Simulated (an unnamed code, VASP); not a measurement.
**P: VASP beside the unnamed code**

Aim: how closely do two programs agree when they are given the same cell, functional and k mesh?

Calculated with the unnamed code; plane waves, with VASP 6.6.1 beside it; band structure at PBE and single point at PBE.

## 1. Set-up

The cell holds 2 atoms: 2 P. Its edges and angles: a = 3.100 Å, b = 3.100 Å, c = 9.000 Å, α = 90.0°, β = 90.0°, γ = 120.0°. Vacuum lies along c.

## 2. The unnamed code: band structure, PBE

The unnamed code runs on its default PAW (the set named soft_2) files.

The same path points are solved in both programs, so levels can be compared one by one.

Contents of input.yaml:

```yaml
crystal:
  lattice:
    - [3.1002073, 0.0, 0.0]
    - [-1.55010365, 2.6848582788, 0.0]
    - [0.0, 0.0, 9.0]
  atoms:
    - { symbol: P, position: [0.3333333333, 0.6666666667, 0.4290453371] }
    - { symbol: P, position: [0.6666666667, 0.3333333333, 0.5709546629] }
hamiltonian:
  xc: pbe
  pseudopotentials: { kind: paw }
kpoints:
  mp_grid: { grid: [9, 9, 1] }
  band_path:
    path:
      - [0.0, 0.0, 0.0]
      - [0.13636, 0.0, 0.0]
      - [0.31818, 0.0, 0.0]
      - [0.5, 0.0, 0.0]
      - [0.4697, 0.06061, 0.0]
      - [0.40909, 0.18182, 0.0]
      - [0.34848, 0.30303, 0.0]
      - [0.30303, 0.30303, 0.0]
      - [0.18182, 0.18182, 0.0]
      - [0.06061, 0.06061, 0.0]
      - [0.0, 0.0, 0.0]
      - [0.0, 0.0, 0.18182]
      - [0.0, 0.0, 0.36364]
      - [0.0, 0.0, 0.5]
      - [0.13636, 0.0, 0.5]
      - [0.31818, 0.0, 0.5]
      - [0.5, 0.0, 0.5]
      - [0.4697, 0.06061, 0.5]
      - [0.40909, 0.18182, 0.5]
      - [0.34848, 0.30303, 0.5]
      - [0.33333, 0.33333, 0.5]
      - [0.30303, 0.30303, 0.5]
      - [0.18182, 0.18182, 0.5]
      - [0.06061, 0.06061, 0.5]
      - [0.5, 0.0, 0.5]
      - [0.5, 0.0, 0.31818]
      - [0.5, 0.0, 0.13636]
      - [0.5, 0.0, 0.0]
      - [0.33333, 0.33333, 0.13636]
      - [0.33333, 0.33333, 0.31818]
      - [0.33333, 0.33333, 0.5]
    npoints: 1
scf:
  occupations: { method: gaussian, width: 0.01 }
  n_extra_bands: 7
output:
  forces: true
  eigenvalues: true
```

Command:

```sh
dft run input.yaml --threads 2 --pin off --max-ram 4608MiB --backend cpu --events-out ev --progress --plain --runs-dir out
```

Numbers of over 12 decimals in the logs are rounded to 6 here.

What it wrote:

```text
scf.n_extra_bands = 7 over 5 filled bands (N_el = 10.0): the run solves 12 bands
Engine: dft, aarch64-unknown-linux-gnu
Pseudopotentials: kind: paw
Pseudopotential: P, paw, valence charge 5, recommended cutoff 420 eV (normal), P.paw
Functional definition: PBE
  parameter kappa = 0.804
  parameter beta = 0.066725
  exchange = pbe_x(kappa = kappa, mu = beta*pi^2/3)
  correlation = pbe_c(beta = beta)
Crystal: 2 atoms, lattice volume = 74.913 Å³
Basis set: ecut = 420 eV, 1447 PW (Γ), exchange–correlation on 48×48×128 points (8 copies of the dense FFT grid, shifted against one another)
Bands: 12, of which v1, the nominal top of the filled ones, is band 5 counted from 1 (4 counted from 0)
Symmetry: 12 space group operations
Space group: P-3m1 (ITA 164), of the structure as read, at distance tolerance 4.2e-5 Å
k-points: 12 of 81
Non-local potential: P, projectors of the file, l = 0: 2, l = 1: 2, l = 2: 2
PAW form: soft (Blöchl's): semilocal exchange-correlation on the pseudo side does not see the compensation charge
PAW one-centre angular grid: P, 110 points (default); XC on 64 Gauss nodes
Initial density: superposition of atomic densities (neutral atoms: chi_scale 0, normalization atom), corrected by the library's trained network
Initial wavefunctions: pseudopotential atomic-orbital guess
Functional: x = pbe(κ = 0.804, μ = 0.219515), c = pbe(β = 0.066725)
SCF iter   1: F=—  HF=-1511.155141 eV  |F-HF|=—  |Δ(HF+E_count)|=         —  Δρ=2.86e-3  dr2=6.96e-3  ethr=1.77e-3  ⟨swp⟩=8.3  Hψ=1301  notcnv=0
preconditioner: auto → none  [insulator: Δε(μ)=1.137 eV  Ē_g=12.363 eV  σ=0.010 eV  W_gap=1.00  n_scr=4 (ndim 8)  ℏωp=13.6 eV  f_vac=0.420  D(μ)=0.00/eV (n_scr^D=0)  ε∞_Penn≈2.2]
SCF iter   2: F=—  HF=-1511.153396 eV  |F-HF|=—  |Δ(HF+E_count)|=   1.74e-3  Δρ=1.17e-3  dr2=1.03e-3  ethr=6.96e-5  ⟨swp⟩=3.3  Hψ=351  notcnv=0  defer=27
SCF iter   3: F=—  HF=-1511.153312 eV  |F-HF|=—  |Δ(HF+E_count)|=   8.47e-5  Δρ=2.04e-4  dr2=2.63e-5  ethr=1.03e-5  ⟨swp⟩=3.5  Hψ=277  notcnv=0  defer=27
SCF iter   4: F=—  HF=-1511.153324 eV  |F-HF|=—  |Δ(HF+E_count)|=   1.21e-5  Δρ=7.22e-5  dr2=7.24e-6  ethr=2.63e-7  ⟨swp⟩=2.8  Hψ=222  notcnv=0  defer=27
SCF iter   5: F=—  HF=-1511.153322 eV  |F-HF|=—  |Δ(HF+E_count)|=   1.51e-6  Δρ=1.27e-5  dr2=1.84e-7  ethr=7.24e-8  ⟨swp⟩=2.1  Hψ=180  notcnv=0  defer=27
SCF iter   6: F=-1511.153322 eV  HF=-1511.153322 eV  |F-HF|=6.09e-9  |Δ(HF+E_count)|=   1.64e-8  Δρ=3.84e-6  dr2=9.95e-9  ethr=1.00e-9  ⟨swp⟩=12.2  Hψ=871  notcnv=0
SCF 1 converged in 6 iterations: F = -1511.153322 eV  dr2 = 9.95e-9
  greatest PAW one-centre occupation: 0.819 electrons in one spin orbital (limit 2), on the P atom at site 1 (counted from 0), in its partial waves of l = 0
NSCF: frozen V_eff on 31 k-points
SCF converged after 6 iterations
Free energy (F): -1511.153322 eV
Harris-Foulkes:  -1511.153322 eV  (|F-HF|=6.09e-9)
Internal energy: -1511.153322 eV  (E = F + TS)
E sigma→0 (E₀):  -1511.153322 eV
Fermi energy:    1.310354 eV
--- Per-component energies (eV) ---
  E_band       = -52.578817
  E_kinetic    = 142.716811
  E_local      = -818.469811  (includes V_loc(G=0)·N_el)
  E_nonlocal   = 68.509451
  E_hartree    = 345.952236
  E_xc         = -123.420137
  E_vxc        = -122.051379  (∫ρ·V_xc dr)
  E_paw        = -1138.829281  (= ΣΔE_a)
  E_vpaw       = -15.189049  (= ΣTr[D̂ρ^β])
  E_aug_tail   = 0.000006  (compensation charges beyond the density's cutoff)
  E_ewald      = 12.387403
  E_smearing   = -0.000000  (= −TS)
  E_closure    = 0.000000  (closes the sum)
  Σ components = -1511.153322   (vs F -1511.153322, Δ=0.00e0)
--- Forces (eV/Å), atoms counted from 1 ---
  atom   1  P      0.00000000    -0.00000000    -0.11264620
  atom   2  P      0.00000000     0.00000000     0.11264620
  max |Σ_I F_I| component: 7.40e-17 eV/Å
--- Band table (eV; the first three rows and the last of 12) ---
  k-point 0: bands = [... 1 lower, -6.9322, -0.9090, 0.7661, 0.7661, 4.7619, 4.7619, 5.6393, 5.7377, ... 3 higher]
  k-point 1: bands = [... 1 lower, -6.7384, -0.8492, -0.7441, 0.2389, 4.2420, 5.3947, 5.9361, 6.2768, ... 3 higher]
  k-point 2: bands = [... 1 lower, -6.2517, -3.4209, -0.6716, -0.3479, 3.0860, 5.6874, 6.1477, 6.9191, ... 3 higher]
  k-point 11: bands = [... 1 lower, -9.6021, -5.7161, -1.7356, -1.7356, 1.8546, 5.6404, 5.6404, 8.5553, ... 3 higher]
```

Run time: 0.89 s. Hardware: 2 threads of Arm Neoverse V1, shared host; peak memory 0.27 GiB.

In the SCF lines HF is the Harris–Foulkes energy and dr2 the Hartree energy of the density residual, in eV; the loop may stop once dr2 is under the threshold and the program's other checks hold. Hψ counts applications of the Hamiltonian.

## 3. VASP: band structure, PBE

The same cell, functional, mesh and smearing now go to VASP, with its own data sets and cutoff.

Lines of VASP's logs that name or quote its potential files are left out.

Contents of INCAR:

```
SYSTEM = P
PREC = Accurate
ENCUT = 300
EDIFF = 1E-08
NELM = 100
ISMEAR = 0
SIGMA = 0.01
LREAL = .FALSE.
ALGO = Normal
GGA = PE
NBANDS = 11
LORBIT = 11
LWAVE = .TRUE.
LCHARG = .FALSE.
KPAR = 8
```

Contents of POSCAR:

```
P
1.0
    3.1002073000      0.0000000000      0.0000000000
   -1.5501036500      2.6848582788      0.0000000000
    0.0000000000      0.0000000000      9.0000000000
P
2
Direct
    0.3333333333      0.6666666667      0.4290453371
    0.6666666667      0.3333333333      0.5709546629
```

Contents of KPOINTS:

```
Automatic mesh
0
Gamma
9 9 1
0 0 0
```

Contents of KPOINTS_OPT:

```
Line mode
12
Line-mode
Reciprocal
  0.00000000   0.00000000   0.00000000 GAMMA
  0.50000000   0.00000000   0.00000000 M

  0.50000000   0.00000000   0.00000000 M
  0.33333333   0.33333333   0.00000000 K

  0.33333333   0.33333333   0.00000000 K
  0.00000000   0.00000000   0.00000000 GAMMA

  0.00000000   0.00000000   0.00000000 GAMMA
  0.00000000   0.00000000   0.50000000 A

  0.00000000   0.00000000   0.50000000 A
  0.50000000   0.00000000   0.50000000 L

  0.50000000   0.00000000   0.50000000 L
  0.33333333   0.33333333   0.50000000 H

  0.33333333   0.33333333   0.50000000 H
  0.00000000   0.00000000   0.50000000 A

  0.50000000   0.00000000   0.50000000 L
  0.50000000   0.00000000   0.00000000 M

  0.33333333   0.33333333   0.00000000 K
  0.33333333   0.33333333   0.50000000 H
```

The projector-augmented-wave data sets are P_GW (PBE family, release 64).

Command:

```sh
mpirun -np 8 vasp_std
```

What it wrote:

```text
[banner, memory and clock lines left out]
running    8 mpi-ranks, on    1 nodes
 distrk:  each k-point on    1 cores,    8 groups
 distr:  one band on    1 cores,    1 groups

 POSCAR found type information on POSCAR P
 POSCAR found :  1 types and       2 ions
|                                                                             |
|           W    W    AA    RRRRR   N    N  II  N    N   GGGG   !!!           |
|           W    W   A  A   R    R  NN   N  II  NN   N  G    G  !!!           |
|           W    W  A    A  R    R  N N  N  II  N N  N  G       !!!           |
|           W WW W  AAAAAA  RRRRR   N  N N  II  N  N N  G  GGG   !            |
|           WW  WW  A    A  R   R   N   NN  II  N   NN  G    G                |
|           W    W  A    A  R    R  N    N  II  N    N   GGGG   !!!           |
|                                                                             |
|     For optimal performance we recommend to set                             |
|       NCORE = 2 up to number-of-cores-per-socket                            |
|     NCORE specifies how many cores store one orbital (NPAR=cpu/NCORE).      |
|     This setting can greatly improve the performance of VASP for DFT.       |
|     The default, NCORE=1 might be grossly inefficient on modern             |
|     multi-core architectures or massively parallel machines. Do your        |
|     Unfortunately you need to use the default for GW and RPA                |
|     calculations (for HF NCORE is supported but not extensively tested      |
|     yet).                                                                   |
|                                                                             |

 LDA part: xc-table for (Slater+PW92), standard interpolation
 POSCAR, INCAR and KPOINTS ok, starting setup
 FFT: planning ... GRIDC
 FFT: planning ... GRID_SOFT
 FFT: planning ... GRID
 WAVECAR not read
 entering main loop
       N       E                     dE             d eps       ncg     rms          rms(c)
DAV:   1     0.319797438693E+02    0.31980E+02   -0.28587E+03   264   0.453E+02
DAV:   2    -0.837995336626E+01   -0.40360E+02   -0.39538E+02   412   0.129E+02
DAV:   3    -0.106007822326E+02   -0.22208E+01   -0.22120E+01   343   0.308E+01
DAV:   4    -0.106775399806E+02   -0.76758E-01   -0.76635E-01   428   0.606E+00
DAV:   5    -0.106784416773E+02   -0.90170E-03   -0.90164E-03   366   0.622E-01    0.262E+00
DAV:   6    -0.105542007285E+02    0.12424E+00   -0.95444E-02   315   0.165E+00    0.151E+00
DAV:   7    -0.105053237459E+02    0.48877E-01   -0.14492E-01   342   0.205E+00    0.203E-01
DAV:   8    -0.105052829853E+02    0.40761E-04   -0.10985E-02   294   0.818E-01    0.388E-02
DAV:   9    -0.105052400575E+02    0.42928E-04   -0.10297E-03   367   0.224E-01    0.269E-02
DAV:  10    -0.105053435674E+02   -0.10351E-03   -0.43161E-04   272   0.112E-01    0.153E-02
DAV:  11    -0.105053488035E+02   -0.52361E-05   -0.69136E-05   294   0.611E-02    0.104E-02
DAV:  12    -0.105053657241E+02   -0.16921E-04   -0.24129E-05   270   0.330E-02    0.238E-03
DAV:  13    -0.105053664849E+02   -0.76082E-06   -0.21655E-06   360   0.910E-03    0.111E-03
DAV:  14    -0.105053665940E+02   -0.10915E-06   -0.45443E-07   297   0.454E-03    0.218E-04
DAV:  15    -0.105053666231E+02   -0.29027E-07   -0.33594E-08   393   0.961E-04    0.140E-04
DAV:  16    -0.105053666339E+02   -0.10886E-07   -0.45367E-09   237   0.424E-04    0.472E-05
DAV:  17    -0.105053666298E+02    0.41546E-08   -0.59606E-10   186   0.169E-04
   1 F= -.10505367E+02 E0= -.10505367E+02  d E =-.201319E-13
 Start KPOINTS_OPT (optional k-point list driver)
k-point batch [1-12\108]
       N       E                     dE             ncg
DAV:   1    -0.184193565138E+03   -0.18375E+04      264
DAV:   2    -0.641941060226E+03   -0.45775E+03      388
DAV:   3    -0.676449306565E+03   -0.34508E+02      326
DAV:   4    -0.677839289992E+03   -0.13900E+01      419
DAV:   5    -0.677878237585E+03   -0.38948E-01      369
DAV:   6    -0.677879010373E+03   -0.77279E-03      422
DAV:   7    -0.677879046575E+03   -0.36202E-04      417
DAV:   8    -0.677879047010E+03   -0.43483E-06      414
DAV:   9    -0.677879047026E+03   -0.16300E-07      334
DAV:  10    -0.677879047026E+03   -0.23101E-09      238
[...]
k-point batch [97-108\108]
       N       E                     dE             ncg
DAV:   1    -0.268416379316E+03   -0.41325E+04      264
DAV:   2    -0.752690606673E+03   -0.48427E+03      433
DAV:   3    -0.771152348527E+03   -0.18462E+02      344
DAV:   4    -0.771477697155E+03   -0.32535E+00      432
DAV:   5    -0.771481027303E+03   -0.33301E-02      350
DAV:   6    -0.771481094310E+03   -0.67006E-04      448
DAV:   7    -0.771481095012E+03   -0.70216E-06      364
DAV:   8    -0.771481095030E+03   -0.17854E-07      432
DAV:   9    -0.771481095031E+03   -0.78694E-09      321
 writing wavefunctions
```

OUTCAR, selected parts (step 3):

```text
ion  position               nearest neighbor table
   1  0.333  0.667  0.429-   2 2.20   2 2.20   2 2.20
   2  0.667  0.333  0.571-   1 2.20   1 2.20   1 2.20

  LATTYP: Found a hexagonal cell.
 ALAT       =     3.1002073000
 C/A-ratio  =     2.9030316779

 Subroutine GETGRP returns: Found 12 space group operations
 (whereof 12 operations were pure point group operations)

The static configuration has the point symmetry D_3d.

 Found     12 irreducible k-points:

   k-points           NKPTS =     12   k-points in BZ     NKDIM =     12   number of bands    NBANDS=     11

   dimension x,y,z NGX =    18 NGY =   18 NGZ =   54
   dimension x,y,z NGXF=    36 NGYF=   36 NGZF=  108

   ENCUT  =  300.0 eV  22.05 Ry    4.70 a.u.   4.38  4.38 12.71*2*pi/ulx,y,z

   NELECT =      10.0000    total number of electrons

 k-points in reciprocal lattice and weights: Automatic mesh
   0.00000000  0.00000000  0.00000000       0.012
   0.11111111  0.00000000  0.00000000       0.074
   0.22222222 -0.00000000  0.00000000       0.074
   0.33333333  0.00000000  0.00000000       0.074
   0.44444444 -0.00000000  0.00000000       0.074
   0.11111111  0.11111111  0.00000000       0.074
   0.22222222  0.11111111  0.00000000       0.148
   0.33333333  0.11111111  0.00000000       0.148
   0.44444444  0.11111111  0.00000000       0.074
   0.22222222  0.22222222  0.00000000       0.074
   0.33333333  0.22222222  0.00000000       0.148
   0.33333333  0.33333333  0.00000000       0.025

 average (electrostatic) potential at core
       1 -79.7347       2 -79.7347

 E-fermi :   0.0669

 k-point     1 :       0.0000    0.0000    0.0000
  band No.  band energies     occupation
      1     -15.6010      2.00000
      2      -7.6817      2.00000
      3      -1.6570      2.00000
      4       0.0193      2.00000
      5       0.0193      2.00000
      6       4.0164      0.00000
      7       4.0164      0.00000
      8       4.8922      0.00000
      9       4.9866      0.00000
     10       5.2836      0.00000
    ...

 k-point     2 :       0.1111    0.0000    0.0000
  band No.  band energies     occupation
      1     -15.3728      2.00000
      2      -7.4878      2.00000
      3      -1.5976      2.00000
      4      -1.4922      2.00000
      5      -0.5087      2.00000
      6       3.4955      0.00000
      7       4.6487      0.00000
      8       5.1853      0.00000
      9       5.5282      0.00000
     10       6.1857      0.00000
    ...

 k-point     3 :       0.2222   -0.0000    0.0000
  band No.  band energies     occupation
      1     -14.6951      2.00000
      2      -7.0013      2.00000
      3      -4.1712      2.00000
      4      -1.4195      2.00000
      5      -1.0957      2.00000
      6       2.3381      0.00000
      7       4.9419      0.00000
      8       5.4004      0.00000
      9       6.1694      0.00000
     10       6.2784      0.00000
    ...

  Total        3.1759074      3.1759074      0.0368542      0.0000000      0.0000000      0.0000000
  in kB       67.9240857     67.9240857      0.7882116      0.0000000      0.0000000      0.0000000
  external PRESSURE =      45.5454610 kB  Pullay stress =       0.0000000 kB

  energy-cutoff  :      300.00
  volume of cell :       74.91
      direct lattice vectors                 reciprocal lattice vectors
     3.100207300  0.000000000  0.000000000     0.322559075  0.186229569  0.000000000
    -1.550103650  2.684858279  0.000000000     0.000000000  0.372459138  0.000000000
     0.000000000  0.000000000  9.000000000     0.000000000  0.000000000  0.111111111

 POSITION                                       TOTAL-FORCE (eV/Angst)
 -----------------------------------------------------------------------------------
     -0.00000      1.78991      3.86141         0.000000     -0.000000     -0.134778
      1.55010      0.89495      5.13859        -0.000000      0.000000      0.134778
 -----------------------------------------------------------------------------------
    total drift:                                0.000000     -0.000000     -0.000000

  FREE ENERGIE OF THE ION-ELECTRON SYSTEM (eV)
  ---------------------------------------------------
  free  energy   TOTEN  =       -10.5053666298 eV

  energy  without entropy=      -10.5053666298  energy(sigma->0) =      -10.50536663

 total charge
# of ion       s       p       d       tot
------------------------------------------
    1        1.212   1.583   0.126   2.920
    2        1.212   1.583   0.126   2.920
--------------------------------------------------
tot          2.423   3.165   0.251   5.840

[... 3 further parts left out ...]
```

(Continued in part 2 of 2.)

[Lines on the potential files, build, host, timing and source positions are cut from VASP's logs without a mark.]

[Logs are printed without paths, hosts, clocks, repeated set-up lines and the standing remarks that a program may print on its own settings, such as how far it seeks lower states.]

[Hosts, paths, dates, database ids (printed as entryN), source tags and the programs' standing remarks are cut or masked in the printed files.]
